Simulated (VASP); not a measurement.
# BaReS3 (Pm-3m) in VASP: relaxation of cell and atoms with PBEsol

Aim: the relaxation of cell and atoms of BaReS3 with PBEsol.

Everything below comes from runs of VASP 6.6.1. Logs are shortened: lines on timing, memory, paths and dates and some standing lists are left out, and cuts for length are marked.

## (1) The cell of the first run

Symmetry: Pm-3m, No. 221, cubic system. The conventional cell has a = 4.410 Å, b = 4.410 Å, c = 4.410 Å, α = 90.00°, β = 90.00°, γ = 90.00°. Within 4.1 Å of Ba (site symmetry m-3m) lie 12 S at 3.12 Å and 8 Re at 3.82 Å. Within 2.9 Å of Re (site symmetry m-3m) lie 6 S at 2.21 Å. S (site symmetry 4/mmm) has 2 Re at 2.21 Å within 2.9 Å.

## (2) Relaxation of cell and atoms, PBEsol

INCAR reads:

```
  PREC = Accurate
  ENCUT = 600
  EDIFF = 1E-6
  ISMEAR = -1
  SIGMA = 0.1
  LREAL = F
  LASPH = T
  NELM = 80
  ALGO = Normal
  ISIF = 3
  LWAVE = F
  LCHARG = F
  GGA = PS
  IBRION = 2
  NSW = 80
  EDIFFG = -0.01
```

KPOINTS reads:

```
Automatic mesh
0
Gamma
  5 5 5
```

POSCAR reads:

```
BaReS3
1.0
    4.4100000000      0.0000000000      0.0000000000
    0.0000000000      4.4100000000      0.0000000000
    0.0000000000      0.0000000000      4.4100000000
Ba Re S
1 1 3
Direct
    0.0000000000      0.0000000000      0.0000000000
    0.5000000000      0.5000000000      0.5000000000
    0.5000000000      0.5000000000      0.0000000000
    0.0000000000      0.5000000000      0.5000000000
    0.5000000000      0.0000000000      0.5000000000
```

Potentials or basis: VASP PAW PBE potentials, release 64 (Ba_sv, Re, S).

On the command line:

```
cat potpaw_PBE.64/Ba_sv/POTCAR potpaw_PBE.64/Re/POTCAR potpaw_PBE.64/S/POTCAR > POTCAR
mpirun -np 1 vasp_std > vasp.out
```

OUTCAR:

```text
PREC = Accurate
   ENCUT = 600
   EDIFF = 1E-6
   ISMEAR = -1
   LREAL = F
   LASPH = T
   NELM = 80
   ISIF = 3
   GGA = PS
   IBRION = 2
   NSW = 80
   EDIFFG = -0.01

 ion  position               nearest neighbor table
   1  0.000  0.000  0.000-   3 3.12   4 3.12   5 3.12   4 3.12   5 3.12   3 3.12   4 3.12   4 3.12
                             3 3.12   5 3.12   5 3.12   3 3.12   2 3.82   2 3.82   2 3.82   2 3.82
   2  0.500  0.500  0.500-   3 2.21   4 2.21   5 2.21   3 2.21   5 2.21   4 2.21   1 3.82   1 3.82
                             1 3.82   1 3.82   1 3.82   1 3.82   1 3.82   1 3.82
   3  0.500  0.500  0.000-   2 2.21   2 2.21   1 3.12   1 3.12   1 3.12   1 3.12
   4  0.000  0.500  0.500-   2 2.21   2 2.21   1 3.12   1 3.12   1 3.12   1 3.12
   5  0.500  0.000  0.500-   2 2.21   2 2.21   1 3.12   1 3.12   1 3.12   1 3.12

  LATTYP: Found a simple cubic cell.
 ALAT       =     4.4100000000

  Lattice vectors:

 A1 = (   4.4100000000,   0.0000000000,   0.0000000000)
 A2 = (   0.0000000000,   4.4100000000,   0.0000000000)
 A3 = (   0.0000000000,   0.0000000000,   4.4100000000)

Analysis of symmetry for initial positions (statically):
=====================================================================
 Subroutine PRICEL returns:
 Original cell was already a primitive cell.

 Routine SETGRP: Setting up the symmetry group for a
 simple cubic supercell.

 Subroutine GETGRP returns: Found 48 space group operations
 (whereof 48 operations were pure point group operations)
 out of a pool of 48 trial point group operations.

The static configuration has the point symmetry O_h .

Analysis of symmetry for dynamics (positions and initial velocities):
=====================================================================
 Subroutine PRICEL returns:
 Original cell was already a primitive cell.

 Routine SETGRP: Setting up the symmetry group for a
 simple cubic supercell.

 Subroutine GETGRP returns: Found 48 space group operations
 (whereof 48 operations were pure point group operations)
 out of a pool of 48 trial point group operations.

The dynamic configuration has the point symmetry O_h .

 Subroutine INISYM returns: Found 48 space group operations
 (whereof 48 operations are pure point group operations),
 and found     1 'primitive' translations

----------------------------------------------------------------------------------------

                                     Primitive cell

  volume of cell :      85.7661

  direct lattice vectors                    reciprocal lattice vectors
     4.410000000  0.000000000  0.000000000     0.226757370  0.000000000  0.000000000
     0.000000000  4.410000000  0.000000000     0.000000000  0.226757370  0.000000000
     0.000000000  0.000000000  4.410000000     0.000000000  0.000000000  0.226757370

  length of vectors
     4.410000000  4.410000000  4.410000000     0.226757370  0.226757370  0.226757370

  position of ions in fractional coordinates (direct lattice)
     0.000000000  0.000000000  0.000000000
     0.500000000  0.500000000  0.500000000
     0.500000000  0.500000000  0.000000000
     0.000000000  0.500000000  0.500000000
     0.500000000  0.000000000  0.500000000

  ion indices of the primitive-cell ions
   primitive index   ion index
                 1           1
                 2           2
                 3           3
                 4           4
                 5           5

----------------------------------------------------------------------------------------

 KPOINTS: Automatic mesh

Automatic generation of k-mesh.
 Grid dimensions read from file:
 generate k-points for:    5    5    5

 Generating k-lattice:

  Cartesian coordinates                     Fractional coordinates (reciprocal lattice)
     0.045351474  0.000000000  0.000000000     0.200000000  0.000000000  0.000000000
     0.000000000  0.045351474  0.000000000     0.000000000  0.200000000  0.000000000
     0.000000000  0.000000000  0.045351474     0.000000000  0.000000000  0.200000000

  Length of vectors
     0.045351474  0.045351474  0.045351474

  Shift w.r.t. Gamma in fractional coordinates (k-lattice)
     0.000000000  0.000000000  0.000000000

 Subroutine IBZKPT returns following result:
 ===========================================

 Found     10 irreducible k-points:

 Following reciprocal coordinates:
            Coordinates               Weight
  0.000000  0.000000  0.000000      1.000000
  0.200000  0.000000  0.000000      6.000000
  0.400000  0.000000  0.000000      6.000000
  0.200000  0.200000  0.000000     12.000000
  0.400000  0.200000  0.000000     24.000000
  0.400000  0.400000  0.000000     12.000000
  0.200000  0.200000  0.200000      8.000000
  0.400000  0.200000  0.200000     24.000000
  0.400000  0.400000  0.200000     24.000000
  0.400000  0.400000  0.400000      8.000000
   k-points           NKPTS =     10   k-points in BZ     NKDIM =     10   number of bands    NBANDS=     21
   number of dos      NEDOS =    301   number of ions     NIONS =      5
   total plane-waves  NPLWV =  46656
   dimension x,y,z NGX =    36 NGY =   36 NGZ =   36
   dimension x,y,z NGXF=    72 NGYF=   72 NGZF=   72
   ions per type =               1   1   3
   NGX,Y,Z   is equivalent  to a cutoff of  13.57, 13.57, 13.57 a.u.
   NGXF,Y,Z  is equivalent  to a cutoff of  27.14, 27.14, 27.14 a.u.
 SYSTEM =  unknown system
   PREC   = accura    normal or accurate (medium, high low for compatibility)
   ISTART =      0    job   : 0-new  1-cont  2-samecut
   ICHARG =      2    charge: 1-file 2-atom 10-const
   ISPIN  =      1    spin polarized calculation?
   LNONCOLLINEAR =      F non collinear calculations
   LSORBIT =      F    spin-orbit coupling
   LASPH  =      T    aspherical Exc in radial PAW
   ENCUT  =  600.0 eV  44.10 Ry    6.64 a.u.   8.81  8.81  8.81*2*pi/ulx,y,z
   NELM   =     80;   NELMIN=  2; NELMDL= -5     # of ELM steps
   EDIFF  = 0.1E-05   stopping-criterion for ELM
   LREAL  =      F    real-space projection
   EDIFFG = -.1E-01   stopping-criterion for IOM
   NSW    =     80    number of steps for IOM
   IBRION =      2    ionic relax: 0-MD 1-quasi-New 2-CG
   NFREE  =      1    steps in history (QN), initial steepest desc. (CG)
   ISIF   =      3    stress and relaxation
   ISYM   =      2    0-nonsym 1-usesym 2-fastsym
   POTIM  = 0.5000    time-step for ionic-motion
   TEBEG  =    0.0;   TEEND  =   0.0 temperature during run
   PSTRESS=    0.0 pullay stress
   NELECT =      35.0000    total number of electrons
   NUPDOWN=      -1.0000    fix difference up-down
   EMIN   =  10.00;   EMAX   =-10.00  energy-range for DOS
   EFERMI =   0.00;   METHOD = LEGACY
   ISMEAR =    -1;   SIGMA  =   0.10  broadening in eV -4-tet -1-fermi 0-gaus
   EFERMI_NEDOS =   21; number of points for ismear=-14 and -15
   IALGO  =     38    algorithm
   IMIX   =      4    mixing-type and parameters
     AMIX     =   0.40;   BMIX     =  1.00
     AMIX_MAG =   1.60;   BMIX_MAG =  1.00
  volume/ion in A,a.u.               =      17.15       115.76
  Fermi-wavevector in a.u.,A,eV,Ry     =   1.214299  2.294692 20.062086  1.474522
  Thomas-Fermi vector in A             =   2.349723
   LORBIT       =      0    0 simple, 1 ext, 2 COOP (PROOUT), +10 PAW based schemes
   GGA     = PS    functional components
   LHFCALC =     F    Hartree Fock is set to
   AEXX    =    0.0000 exact exchange contribution
   IVDW    =     0    specifies the selected vdW correction
   LEPSILON=     F    determine dielectric tensor
   LRPA    =     F    only Hartree local field effects (RPA)
 conjugate gradient relaxation of ions
 non-spin polarized calculation
  energy-cutoff  :      600.00
  volume of cell :       85.77
 maximum number of plane-waves:      2897
 NGX is ok and might be reduce to    36
   NGX = 17   NGY = 17   NGZ = 17

--------------------------------------- Ionic step        1  -------------------------------------------

 number of electron      35.0000005 magnetization

 Free energy of the ion-electron system (eV)
  ---------------------------------------------------
  ext. energy  EPLUGINS =         0.00000000
  ---------------------------------------------------
  free energy    TOTEN  =       -31.03169322 eV

  energy without entropy =      -30.89206044  energy(sigma->0) =      -30.96187683

------------------------ aborting loop because EDIFF is reached ----------------------------------------

  FORCE on cell =-STRESS in cart. coord.  units (eV):
  Direction    XX          YY          ZZ          XY          YZ          ZX
  --------------------------------------------------------------------------------------
  -------------------------------------------------------------------------------------
  Total       18.7652466     18.7652466     18.7652466     -0.0000000     -0.0000000      0.0000000
  in kB      350.5492876    350.5492876    350.5492876     -0.0000000     -0.0000000      0.0000000
  external PRESSURE =     350.5492876 kB  Pullay stress =       0.0000000 kB
[... 24 lines left out ...]
  energy  without entropy=      -30.8920604374  energy(sigma->0) =      -30.96187683

--------------------------------------- Ionic step        2  -------------------------------------------

 number of electron      34.9999998 magnetization

 E-fermi :   2.7641     XC(G=0):  -9.1757

 val. band max:        2.7474371105   @ k =   0.2000   0.2000   0.0000
 cond. band min:       2.7708725264   @ k =   0.4000   0.2000   0.0000
 fundamental gap:      0.0234354159
 Fermi energy:         2.7640708969

 k-point     1 :       0.0000    0.0000    0.0000
  band No.  band energies     occupation
      1     -25.3170      2.00000
      2     -10.3869      2.00000
      3     -10.3869      2.00000
      4     -10.3869      2.00000
      5     -10.0767      2.00000
      6      -9.0301      2.00000
[... 343 lines left out ...]
  energy  without entropy=      -32.6463172434  energy(sigma->0) =      -32.72918516

--------------------------------------- Ionic step        5  -------------------------------------------

 number of electron      35.0000010 magnetization

 Free energy of the ion-electron system (eV)
  ---------------------------------------------------
  ext. energy  EPLUGINS =         0.00000000
  ---------------------------------------------------
  free energy    TOTEN  =       -32.81250720 eV

  energy without entropy =      -32.64723321  energy(sigma->0) =      -32.72987020

 E-fermi :   5.5298     XC(G=0): -10.5092

 val. band max:        5.2509963501   @ k =   0.4000   0.0000   0.0000
 cond. band min:       5.5867699325   @ k =   0.4000   0.2000   0.2000
 fundamental gap:      0.3357735824
 Fermi energy:         5.5297729332

 k-point     1 :       0.0000    0.0000    0.0000
  band No.  band energies     occupation
      1     -22.1399      2.00000
      2      -9.1579      2.00000
      3      -7.5079      2.00000
      4      -7.5079      2.00000
      5      -7.3769      2.00000
      6      -7.3769      2.00000
[... 261 lines left out ...]
  FREE ENERGIE OF THE ION-ELECTRON SYSTEM (eV)
  ---------------------------------------------------
  free  energy   TOTEN  =       -32.8125071966 eV

  energy  without entropy=      -32.6472332071  energy(sigma->0) =      -32.72987020

 reached required accuracy - stopping structural energy minimisation
```

Run time: 82 s. Hardware: 1 thread of Intel Xeon 8481C, shared host; peak memory 0.23 GiB.

What came out:

```
Free energy                           : -32.8125 eV
Relaxed volume                        : 21.09 Å³/atom
Relaxed cell                          : a = 4.724 Å, b = 4.724 Å, c = 4.724 Å, α = 90.00°, β = 90.00°, γ = 90.00°
Space group after relaxing (to 0.1 Å) : Pm-3m (No. 221)
Energy gained by relaxing             : 356.2 meV/atom
Ionic steps                           : 5
Pressure after relaxing               : 0.0 GPa
```

The path:
| step | energy change (eV) | largest force (eV/Å) | pressure (GPa) | volume (Å³) |
| --- | --- | --- | --- | --- |
| 1 | 0.0000 | 0.0000 | 35.05 | 85.77 |
| 2 | 0.4894 | 0.0000 | -15.35 | 141.30 |
| 3 | -1.7744 | 0.0000 | -1.39 | 106.95 |
| 4 | -1.7804 | 0.0000 | -0.38 | 105.88 |
| 5 | -1.7808 | 0.0000 | 0.04 | 105.45 |

Final structure:
```
Ba Re S
1.0
     4.72445    0.00000    0.00000
     0.00000    4.72445    0.00000
     0.00000    0.00000    4.72445
Ba Re S
1 1 3
Direct
  0.00000 0.00000 0.00000
  0.50000 0.50000 0.50000
  0.50000 0.50000 0.00000
  0.00000 0.50000 0.50000
  0.50000 0.00000 0.50000
```

Caveat: the volume moved by over 15 % at a fixed basis, so the end points are rough; the highest band is partly filled, so the run has too few bands; the PAW data sets were made with another functional, which shifts forces and pressure a little; spin-orbit coupling is left out, which moves the levels of the heavy elements.
